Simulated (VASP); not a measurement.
Method: modified Becke-Johnson potential (mBJ), VASP's PBE PAW potentials (set 64) (plane waves; VASP).

VASP ran on this input.

**POSCAR**
```
NbP
11.425170
 -0.1462866874   0.1462866874   0.4999999959
  0.1462866874  -0.1462866874   0.4999999959
  0.1462866874   0.1462866874  -0.4999999959
Nb P
2 2
direct
  0.7499841786   0.7499841786   1.0000000000
  0.4999841786   0.9999841786   0.5000000000
  0.3326458214   0.3326458214   0.0000000000
  0.0826458214   0.5826458214   0.5000000000
```

**INCAR**
```
! general
SYSTEM   =  NbP
PREC     =  Accurate
ENCUT    =  400
LREAL    =  .FALSE.
LASPH    =  .TRUE.   ! aspherical one-centre terms

! electronic loop
EDIFF    =  1E-6   ! SCF stop (eV)
NELM     =  200
ALGO     =  Normal
LMAXMIX  =  4
LMIXTAU  =  .TRUE.

! smearing
ISMEAR   =  0   ! Gaussian
SIGMA    =  0.05

! functional
METAGGA  =  MBJ

! ions
ISIF     =  0

! output
LWAVE    =  .FALSE.
LCHARG   =  .FALSE.
```

### KPOINTS_OPT
```
k-points along high-symmetry lines
7
Line-mode
Reciprocal
  0.000000   0.000000   0.000000 ! GAMMA
  0.000000   0.000000   0.500000 ! X

  0.000000   0.000000   0.500000 ! X
  0.250000   0.250000   0.250000 ! P

  0.250000   0.250000   0.250000 ! P
  0.000000   0.500000   0.000000 ! N

  0.000000   0.500000   0.000000 ! N
  0.000000   0.000000   0.000000 ! GAMMA

  0.000000   0.000000   0.000000 ! GAMMA
  0.500000   0.500000  -0.500000 ! M

  0.500000   0.500000  -0.500000 ! M
  0.271286   0.728714  -0.271286 ! S

 -0.271286   0.271286   0.271286 ! S_0
  0.000000   0.000000   0.000000 ! GAMMA

  0.000000   0.000000   0.500000 ! X
 -0.042572   0.042572   0.500000 ! R

  0.500000   0.500000  -0.042572 ! G
  0.500000   0.500000  -0.500000 ! M
```

**KPOINTS**
```
K-points
0
Gamma
  8 8 8
0 0 0
```

POTCAR, in this order: Nb_sv P (PBE.64 set). Program: vasp_std. Read from the step before: WAVECAR.

The run wrote:

**OSZICAR**
```
       N       E                     dE             d eps       ncg     rms          rms(c)
DAV:   1     0.406583459582E+03    0.40658E+03   -0.19044E+00  2668   0.116E+01    0.228E+00
DAV:   2     0.406600556965E+03    0.17097E-01   -0.15935E+00  4074   0.101E+01    0.257E+00
DAV:   3     0.406723841787E+03    0.12328E+00   -0.30727E-01  3636   0.345E+00    0.131E+00
DAV:   4     0.406762606328E+03    0.38765E-01   -0.15961E-02  3286   0.855E-01    0.129E+00
DAV:   5     0.406931532366E+03    0.16893E+00   -0.16774E-02  3970   0.751E-01    0.412E-01
DAV:   6     0.407051270212E+03    0.11974E+00   -0.42425E-02  2800   0.105E+00    0.236E-01
DAV:   7     0.407035527462E+03   -0.15743E-01   -0.29117E-03  3580   0.390E-01    0.188E-01
DAV:   8     0.407072132697E+03    0.36605E-01   -0.26890E-03  3922   0.288E-01    0.186E-01
DAV:   9     0.407052621953E+03   -0.19511E-01   -0.13033E-03  3894   0.229E-01    0.840E-02
DAV:  10     0.407039978751E+03   -0.12643E-01   -0.37210E-04  3220   0.103E-01    0.358E-02
DAV:  11     0.407040594146E+03    0.61539E-03   -0.34451E-05  3510   0.443E-02    0.448E-02
DAV:  12     0.407037410667E+03   -0.31835E-02   -0.45926E-05  3250   0.431E-02    0.147E-02
DAV:  13     0.407036925835E+03   -0.48483E-03   -0.51383E-06  2874   0.149E-02    0.765E-03
DAV:  14     0.407036330121E+03   -0.59571E-03   -0.15994E-06  2188   0.100E-02    0.650E-03
DAV:  15     0.407036332226E+03    0.21049E-05   -0.11007E-06  2102   0.101E-02    0.455E-03
DAV:  16     0.407036248748E+03   -0.83478E-04   -0.24064E-06  2480   0.904E-03    0.346E-03
DAV:  17     0.407036416381E+03    0.16763E-03   -0.39594E-07  1874   0.696E-03    0.154E-03
DAV:  18     0.407036453776E+03    0.37395E-04   -0.11367E-07  1856   0.325E-03    0.110E-03
DAV:  19     0.407036485860E+03    0.32084E-04   -0.64630E-08  1802   0.271E-03    0.887E-04
DAV:  20     0.407036514075E+03    0.28215E-04   -0.54727E-08  1748   0.239E-03    0.923E-04
DAV:  21     0.407036561581E+03    0.47505E-04   -0.28362E-08  1724   0.186E-03    0.268E-04
DAV:  22     0.407036568369E+03    0.67887E-05   -0.12202E-08  1652   0.109E-03    0.216E-04
DAV:  23     0.407036571599E+03    0.32294E-05   -0.72272E-09  1622   0.834E-04    0.121E-04
DAV:  24     0.407036574473E+03    0.28744E-05   -0.47896E-09  1610   0.610E-04    0.137E-04
DAV:  25     0.407036576145E+03    0.16714E-05   -0.31359E-09  1604   0.545E-04    0.201E-04
DAV:  26     0.407036576772E+03    0.62771E-06   -0.24238E-09  1592   0.436E-04
   1 F= 0.40703658E+03 E0= 0.40703711E+03  d E =-.106786E-02
       N       E                     dE             ncg
       N       E                     dE             ncg
```

### OUTCAR
```
------------------------ aborting loop because EDIFF is reached ----------------------------------------
  volume of cell :       63.83
      direct lattice vectors                 reciprocal lattice vectors
    -1.671350272  1.671350272  5.712584953     0.000000000  0.299159313  0.087526051
     1.671350272 -1.671350272  5.712584953     0.299159313  0.000000000  0.087526051
     1.671350272  1.671350272 -5.712584953     0.299159313  0.299159313  0.000000000
 POSITION                                       TOTAL-FORCE (eV/Angst)
 -----------------------------------------------------------------------------------
      0.00000      0.00000      8.56870        -0.000000      0.000000      0.023319
      1.67135     -0.00000      5.71240         0.000000     -0.000000      0.023319
      0.00000      0.00000      3.80054        -0.000000     -0.000000     -0.023319
      1.67135      0.00000      0.94424         0.000000      0.000000     -0.023319
 -----------------------------------------------------------------------------------
    total drift:                                0.000004      0.000004      0.076088
  FREE ENERGIE OF THE ION-ELECTRON SYSTEM (eV)
  ---------------------------------------------------
  free  energy   TOTEN  =       407.0365767722 eV

  energy  without entropy=      407.0376446280  energy(sigma->0) =      407.03711070

     CMBJ =    1.0000

     CMBJA=   -0.0120

     CMBJB=    1.0230

     CMBJE=    0.5000

    CMBJ =    1.1203
```
(Selected blocks of OUTCAR.)

### OUTCAR
```
 val. band max:       10.3862856329   @ k =  -0.2500   0.2500   0.2500

 cond. band min:      10.4125882595   @ k =  -0.2500   0.5000   0.2500


 Fermi energy:        10.4099228302

 k-point     1 :       0.0000    0.0000    0.0000
  band No.  band energies     occupation
      1     -44.6647      2.00000
      2     -44.6259      2.00000
      3     -20.9424      2.00000
      4     -20.7398      2.00000
      5     -20.7398      2.00000
      6     -20.5984      2.00000
      7     -20.5984      2.00000
      8     -20.5550      2.00000
      9      -2.3614      2.00000
     10       0.0171      2.00000
     11       4.2633      2.00000
     12       7.3617      2.00000
     13       8.0880      2.00000
     14       8.0881      2.00000
     15       8.3514      2.00000
     16       8.7535      2.00000
     17       8.9994      2.00000
     18       8.9996      2.00000
     19      11.2142      0.00000
     20      11.9519      0.00000
     21      13.0958      0.00000
     22      13.5348      0.00000

 k-point     2 :       0.1250    0.0000   -0.0000
  band No.  band energies     occupation
      1     -44.6609      2.00000
      2     -44.6244      2.00000
      3     -20.9287      2.00000
      4     -20.7798      2.00000
      5     -20.7365      2.00000
      6     -20.6381      2.00000
      7     -20.5940      2.00000
      8     -20.5572      2.00000
      9      -2.1367      2.00000
     10       0.0474      2.00000
     11       4.4024      2.00000
     12       7.0453      2.00000
     13       7.7788      2.00000
     14       7.9278      2.00000
     15       8.3314      2.00000
     16       8.6788      2.00000
     17       8.8959      2.00000
     18       9.3003      2.00000
     19      10.9919      0.00000
     20      11.6248      0.00000
     21      12.6614      0.00000
     22      13.3898      0.00000

 k-point     3 :       0.2500    0.0000   -0.0000
  band No.  band energies     occupation
      1     -44.6517      2.00000
...
```

mBJ is a potential without an energy functional, so only the levels count. The small gap between the printed band edges is an artefact of the mesh: with the k-points along the path included, NbP has no gap. Spin–orbit coupling was left out.

The structure comes from a computed database's NbP entry (I4_1md); how it stands against other phases isn't given here. It was relaxed first. The k-mesh is coarse (spacing up to 0.33 per Å, 2π included), so the numbers may not be converged in it. The cell's shape comes from a PBE relaxation.
